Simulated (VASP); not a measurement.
All values below come from PBE GGA, VASP's PBE PAW potentials (set 64) (plane waves; VASP 6.6.1).

A VASP calculation is set up with these files.

**POSCAR**
```
GaP
1.0
  0.0000000000   2.8044431602   2.8044431602
  2.8044431602   0.0000000000   2.8044431602
  2.8044431602   2.8044431602   0.0000000000
Ga P
1 1
Cartesian
  0.0000000000   0.0000000000   0.0000000000
  1.4022215801   1.4022215801   1.4022215801
```

File KPOINTS:
```
Automatic mesh
0
G
7 7 7
```

INCAR:
```
SYSTEM = GaP
PREC = Accurate
ENCUT = 400
EDIFF = 1E-8
NELM = 100
ALGO = Normal
LREAL = .FALSE.
LASPH = .TRUE.
ISMEAR = 0
SIGMA = 0.05
GGA = PE
LMAXMIX = 4
LWAVE = .FALSE.
LCHARG = .FALSE.
IBRION = 1
ISIF = 2
NSW = 30
EDIFFG = -0.001
```

POTCAR, in this order: Ga_d P (PBE.64 set). Program: vasp_std.

The run wrote:

OSZICAR:
```
       N       E                     dE             d eps       ncg     rms          rms(c)
DAV:   1     0.696919037660E+02    0.69692E+02   -0.81614E+03   520   0.162E+03
DAV:   2    -0.382570093102E+01   -0.73518E+02   -0.70166E+02   570   0.295E+02
DAV:   3    -0.923640719068E+01   -0.54107E+01   -0.53851E+01   645   0.700E+01
DAV:   4    -0.933702381113E+01   -0.10062E+00   -0.10055E+00   665   0.102E+01
DAV:   5    -0.933914174102E+01   -0.21179E-02   -0.21179E-02   674   0.122E+00    0.387E+00
DAV:   6    -0.911071753592E+01    0.22842E+00   -0.46671E-01   796   0.116E+01    0.251E+00
DAV:   7    -0.909057081436E+01    0.20147E-01   -0.95081E-02   653   0.214E+00    0.105E+00
DAV:   8    -0.909093705077E+01   -0.36624E-03   -0.12972E-02   595   0.164E+00    0.121E-01
DAV:   9    -0.909134250876E+01   -0.40546E-03   -0.15618E-03   669   0.679E-01    0.972E-02
DAV:  10    -0.909141651662E+01   -0.74008E-04   -0.12584E-04   692   0.112E-01    0.528E-02
DAV:  11    -0.909149977827E+01   -0.83262E-04   -0.13270E-04   570   0.120E-01    0.770E-03
DAV:  12    -0.909149883094E+01    0.94733E-06   -0.52801E-06   696   0.346E-02    0.209E-03
DAV:  13    -0.909149921369E+01   -0.38275E-06   -0.14234E-06   628   0.114E-02    0.191E-03
DAV:  14    -0.909149921204E+01    0.16516E-08   -0.79835E-08   630   0.276E-03
   1 F= -.90914992E+01 E0= -.90914992E+01  d E =-.909150E+01
```

### OUTCAR
```
------------------------ aborting loop because EDIFF is reached ----------------------------------------
  FORCE on cell =-STRESS in cart. coord.  units (eV):
  Direction    XX          YY          ZZ          XY          YZ          ZX
  --------------------------------------------------------------------------------------
  Total       -1.0819389     -1.0819389     -1.0819389      0.0000000      0.0000000      0.0000000
  in kB      -39.2955533    -39.2955533    -39.2955533      0.0000000      0.0000000      0.0000000
  external PRESSURE =     -39.2955533 kB  Pullay stress =       0.0000000 kB
  volume of cell :       44.11
      direct lattice vectors                 reciprocal lattice vectors
     0.000000000  2.804443160  2.804443160    -0.178288513  0.178288513  0.178288513
     2.804443160  0.000000000  2.804443160     0.178288513 -0.178288513  0.178288513
     2.804443160  2.804443160  0.000000000     0.178288513  0.178288513 -0.178288513
  FREE ENERGIE OF THE ION-ELECTRON SYSTEM (eV)
  ---------------------------------------------------
  free  energy   TOTEN  =        -9.0914992120 eV

  energy  without entropy=       -9.0914992120  energy(sigma->0) =       -9.09149921

 reached required accuracy - stopping structural energy minimisation
```
(Selected blocks of OUTCAR.)

The compound is GaP in the zinc blende structure. This cell is one point of a volume scan, at 1.06 of the reference volume.
